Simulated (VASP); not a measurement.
Band gaps of SiGe (space group P6_3mc) from VASP (PAW), without and with spin-orbit coupling. Semilocal levels are at their own relaxed cell, hybrids and mBJ at PBE's; 0.00 means no gap at that level.

The cell of the PBEsol run:

GeSi is modelled in the hexagonal space group P6₃mc (No. 186), the wurtzite structure, Pearson symbol hP4. Conventional cell: a = b = 3.900 Å, c = 6.432 Å, α = β = 90.00°, γ = 120.00°. Si on 2b has 4 Ge at 2.393–2.407 Å (tetrahedral). Ge on 2b sees 4 Si at 2.393–2.407 Å (tetrahedral). (Neighbours: up to the widest gap in distance over summed covalent radii, below 1.35, at either atom.)

```
level   gap without SOC (eV)  gap with SOC (eV)  shift (eV)
------  --------------------  -----------------  ----------
PBEsol                  0.34                  ?           ?
r2SCAN                  0.66                  ?           ?
```

Task: Fill in the missing entries.

Result: 
- r2SCAN, gap with SOC (eV): 0.59
- r2SCAN, shift (eV): -0.07
- PBEsol, gap with SOC (eV): 0.27
- PBEsol, shift (eV): -0.07

Only levels that ran to the end are used. Left out are those held back, those with too coarse a band path, GW runs whose mesh misses a band edge, hybrids' fits of cells that aren't cubic and levels without matching references; a question may draw on a part of the rest.

The structure comes from a computed database's SiGe entry (P6_3mc); how it stands against other phases isn't given here.
